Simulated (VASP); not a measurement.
Level of theory: optB86b-vdW, VASP's PBE PAW potentials (set 64) (plane waves; VASP).

Input for VASP

**KPOINTS**
```
Automatic mesh
0
Gamma
6 6 3
0 0 0
```

POSCAR:
```
PbI2
1
    2.3262722548    -4.0292218997     0.0000000000
    2.3262722548     4.0292218997     0.0000000000
    0.0000000000     0.0000000000     7.1733290453
Pb I
1 2
Direct
  0.0000000000   0.0000000000   0.0000000000
  0.3333330000   0.6666670000   0.2693141489
  0.6666670000   0.3333330000   0.7306858511
```

### INCAR
```
SYSTEM = PbI2
PREC = Accurate
ENCUT = 520
EDIFF = 1E-7
NELM = 100
ALGO = Normal
LREAL = .FALSE.
LASPH = .TRUE.
ISMEAR = 0
SIGMA = 0.05
GGA = MK
PARAM1 = 0.1234
PARAM2 = 1.0
LUSE_VDW = .TRUE.
AGGAC = 0.0
LMAXMIX = 4
LWAVE = .FALSE.
LCHARG = .FALSE.
ISIF = 4
IBRION = 2
NSW = 30
EDIFFG = -0.01
```

POTCAR, in this order: Pb_d I (PBE.64 set). Program: vasp_std.

Output

OSZICAR:
```
       N       E                     dE             d eps       ncg     rms          rms(c)
DAV:   1     0.244500881064E+03    0.24450E+03   -0.11777E+04   612   0.136E+03
DAV:   2     0.195556499032E+02   -0.22495E+03   -0.22015E+03   720   0.326E+02
DAV:   3    -0.109626794893E+01   -0.20652E+02   -0.20194E+02   788   0.106E+02
DAV:   4    -0.183375150847E+01   -0.73748E+00   -0.73634E+00   808   0.253E+01
DAV:   5    -0.185011721238E+01   -0.16366E-01   -0.16365E-01   772   0.319E+00    0.304E+00
DAV:   6    -0.160769378866E+01    0.24242E+00   -0.65781E-01   768   0.533E+00    0.205E+00
DAV:   7    -0.160233523199E+01    0.53586E-02   -0.19714E-01   730   0.220E+00    0.105E+00
DAV:   8    -0.160618379283E+01   -0.38486E-02   -0.24720E-02   628   0.148E+00    0.192E-01
DAV:   9    -0.160611294786E+01    0.70845E-04   -0.51444E-03   652   0.519E-01    0.856E-02
DAV:  10    -0.160628404133E+01   -0.17109E-03   -0.55470E-04   662   0.185E-01    0.324E-02
DAV:  11    -0.160632306166E+01   -0.39020E-04   -0.80730E-05   642   0.575E-02    0.128E-02
DAV:  12    -0.160632300678E+01    0.54881E-07   -0.12272E-05   784   0.222E-02    0.527E-03
DAV:  13    -0.160632313213E+01   -0.12536E-06   -0.11358E-06   652   0.575E-03    0.201E-03
DAV:  14    -0.160632315528E+01   -0.23151E-07   -0.27256E-07   542   0.355E-03
   1 F= -.16063232E+01 E0= -.16063232E+01  d E =-.160632E+01
       N       E                     dE             d eps       ncg     rms          rms(c)
DAV:   1    -0.161059773647E+01   -0.42746E-02   -0.20657E-01   616   0.198E+00    0.145E-01
DAV:   2    -0.161135699673E+01   -0.75926E-03   -0.85939E-03   648   0.534E-01    0.520E-02
DAV:   3    -0.161134924452E+01    0.77522E-05   -0.16548E-04   708   0.103E-01    0.429E-02
DAV:   4    -0.161134137030E+01    0.78742E-05   -0.18423E-05   684   0.360E-02    0.186E-02
DAV:   5    -0.161134087817E+01    0.49213E-06   -0.71342E-06   818   0.225E-02    0.331E-03
DAV:   6    -0.161134111083E+01   -0.23267E-06   -0.84476E-07   646   0.616E-03    0.470E-03
DAV:   7    -0.161134111419E+01   -0.33556E-08   -0.33115E-08   316   0.152E-03
   2 F= -.16113411E+01 E0= -.16113411E+01  d E =-.501796E-02
       N       E                     dE             d eps       ncg     rms          rms(c)
DAV:   1    -0.161405596115E+01   -0.27149E-02   -0.18586E+00   616   0.593E+00    0.446E-01
DAV:   2    -0.162084150265E+01   -0.67855E-02   -0.76905E-02   644   0.157E+00    0.152E-01
DAV:   3    -0.162077811850E+01    0.63384E-04   -0.14807E-03   718   0.311E-01    0.124E-01
DAV:   4    -0.162070223310E+01    0.75885E-04   -0.16612E-04   668   0.105E-01    0.539E-02
DAV:   5    -0.162069594594E+01    0.62872E-05   -0.62470E-05   788   0.645E-02    0.109E-02
DAV:   6    -0.162069687327E+01   -0.92733E-06   -0.72005E-06   642   0.180E-02    0.128E-02
DAV:   7    -0.162069697495E+01   -0.10168E-06   -0.40922E-07   656   0.467E-03    0.768E-03
DAV:   8    -0.162069719645E+01   -0.22150E-06   -0.30833E-07   484   0.387E-03    0.224E-03
DAV:   9    -0.162069719603E+01    0.42519E-09   -0.31478E-08   320   0.145E-03
   3 F= -.16206972E+01 E0= -.16206972E+01  d E =-.143740E-01
       N       E                     dE             d eps       ncg     rms          rms(c)
DAV:   1    -0.158660668264E+01    0.34091E-01   -0.74113E+00   616   0.119E+01    0.956E-01
DAV:   2    -0.161403840377E+01   -0.27432E-01   -0.31114E-01   642   0.310E+00    0.298E-01
DAV:   3    -0.161382584547E+01    0.21256E-03   -0.59686E-03   730   0.628E-01    0.242E-01
DAV:   4    -0.161351940358E+01    0.30644E-03   -0.67566E-04   674   0.197E-01    0.104E-01
DAV:   5    -0.161349855841E+01    0.20845E-04   -0.23979E-04   680   0.118E-01    0.227E-02
DAV:   6    -0.161350060458E+01   -0.20462E-05   -0.26222E-05   642   0.341E-02    0.229E-02
DAV:   7    -0.161350133952E+01   -0.73494E-06   -0.18292E-06   656   0.948E-03    0.113E-02
DAV:   8    -0.161350191546E+01   -0.57594E-06   -0.13494E-06   620   0.737E-03    0.319E-03
DAV:   9    -0.161350190192E+01    0.13539E-07   -0.18755E-07   576   0.253E-03
   4 F= -.16135019E+01 E0= -.16135019E+01  d E =-.717875E-02
       N       E                     dE             d eps       ncg     rms          rms(c)
DAV:   1    -0.160775524623E+01    0.57467E-02   -0.36983E+00   616   0.844E+00    0.623E-01
DAV:   2    -0.162258153591E+01   -0.14826E-01   -0.16726E-01   644   0.230E+00    0.229E-01
DAV:   3    -0.162239127851E+01    0.19026E-03   -0.32415E-03   712   0.443E-01    0.194E-01
DAV:   4    -0.162223108946E+01    0.16019E-03   -0.32151E-04   688   0.139E-01    0.890E-02
DAV:   5    -0.162218810445E+01    0.42985E-04   -0.14539E-04   804   0.106E-01    0.131E-02
DAV:   6    -0.162218953501E+01   -0.14306E-05   -0.21875E-05   642   0.306E-02    0.235E-02
DAV:   7    -0.162218973421E+01   -0.19920E-06   -0.84997E-07   746   0.698E-03    0.190E-02
DAV:   8    -0.162218999734E+01   -0.26313E-06   -0.11749E-06   618   0.747E-03    0.296E-03
DAV:   9    -0.162218994668E+01    0.50662E-07   -0.11900E-07   332   0.264E-03
   5 F= -.16221899E+01 E0= -.16221899E+01  d E =-.158668E-01
       N       E                     dE             d eps       ncg     rms          rms(c)
DAV:   1    -0.162614988047E+01   -0.39599E-02   -0.22168E-01   614   0.333E+00    0.313E-01
DAV:   2    -0.162425581944E+01    0.18941E-02   -0.84621E-03   694   0.861E-01    0.176E-01
DAV:   3    -0.162318669480E+01    0.10691E-02   -0.14482E-03   688   0.371E-01    0.814E-02
DAV:   4    -0.162304655370E+01    0.14014E-03   -0.36868E-04   846   0.221E-01    0.163E-02
DAV:   5    -0.162304949583E+01   -0.29421E-05   -0.37794E-05   752   0.516E-02    0.113E-02
DAV:   6    -0.162305065502E+01   -0.11592E-05   -0.17631E-06   624   0.110E-02    0.365E-03
DAV:   7    -0.162305110863E+01   -0.45361E-06   -0.53345E-07   650   0.583E-03    0.118E-03
DAV:   8    -0.162305115893E+01   -0.50297E-07   -0.81196E-08   358   0.217E-03
   6 F= -.16230512E+01 E0= -.16230512E+01  d E =-.861212E-03
       N       E                     dE             d eps       ncg     rms          rms(c)
DAV:   1    -0.165197849721E+01   -0.28927E-01   -0.19723E+00   614   0.991E+00    0.938E-01
DAV:   2    -0.163494404740E+01    0.17034E-01   -0.75818E-02   694   0.245E+00    0.525E-01
DAV:   3    -0.162550768460E+01    0.94364E-02   -0.12678E-02   690   0.822E-01    0.248E-01
DAV:   4    -0.162411705930E+01    0.13906E-02   -0.32392E-03   830   0.533E-01    0.466E-02
DAV:   5    -0.162414100688E+01   -0.23948E-04   -0.31263E-04   740   0.152E-01    0.347E-02
DAV:   6    -0.162415143971E+01   -0.10433E-04   -0.15621E-05   642   0.323E-02    0.114E-02
DAV:   7    -0.162415557940E+01   -0.41397E-05   -0.52267E-06   642   0.198E-02    0.306E-03
DAV:   8    -0.162415586624E+01   -0.28684E-06   -0.93331E-07   656   0.736E-03    0.178E-03
DAV:   9    -0.162415599733E+01   -0.13109E-06   -0.16459E-07   488   0.489E-03    0.531E-04
DAV:  10    -0.162415600400E+01   -0.66666E-08   -0.23742E-08   326   0.176E-03
   7 F= -.16241560E+01 E0= -.16241560E+01  d E =-.196606E-02
```

OUTCAR:
```
------------------------ aborting loop because EDIFF is reached ----------------------------------------
  FORCE on cell =-STRESS in cart. coord.  units (eV):
  Direction    XX          YY          ZZ          XY          YZ          ZX
  --------------------------------------------------------------------------------------
  Total       -0.5359754     -0.5359754     -0.5344355      0.0000000      0.0000000     -0.0000000
  in kB       -6.3859121     -6.3859125     -6.3675651      0.0000000      0.0000000     -0.0000000
  external PRESSURE =      -6.3797966 kB  Pullay stress =       0.0000000 kB
  volume of cell :      134.47
      direct lattice vectors                 reciprocal lattice vectors
     2.308518440 -3.998471328  0.000000000     0.216589130 -0.125047789  0.000000000
     2.308518440  3.998471328 -0.000000000     0.216589130  0.125047789  0.000000000
    -0.000000000  0.000000000  7.284087352    -0.000000000  0.000000000  0.137285558
  FREE ENERGIE OF THE ION-ELECTRON SYSTEM (eV)
  ---------------------------------------------------
  free  energy   TOTEN  =        -1.6241560040 eV

  energy  without entropy=       -1.6241560040  energy(sigma->0) =       -1.62415600

 reached required accuracy - stopping structural energy minimisation
```
(Selected blocks of OUTCAR.)

File CONTCAR:
```
PbI2
   1.00000000000000
     2.3085184399774223   -3.9984713277653348    0.0000000000000001
     2.3085184399774223    3.9984713277653348   -0.0000000000000000
    -0.0000000000000000    0.0000000000000000    7.2840873519755114
  Pb              I
     1     2
Direct
     0.0000000000000000    1.0000000000000000    0.0000000000000000
     0.3333330000000032    0.6666669999999968    0.2587734368464522
     0.6666669999999968    0.3333330000000032    0.7412265631535477
```

The compound is PbI2 in the 1T layered structure. This cell is one point of a volume scan, at 1.06 of the reference volume. Symmetry was kept, so distortions that lower it aren't found.
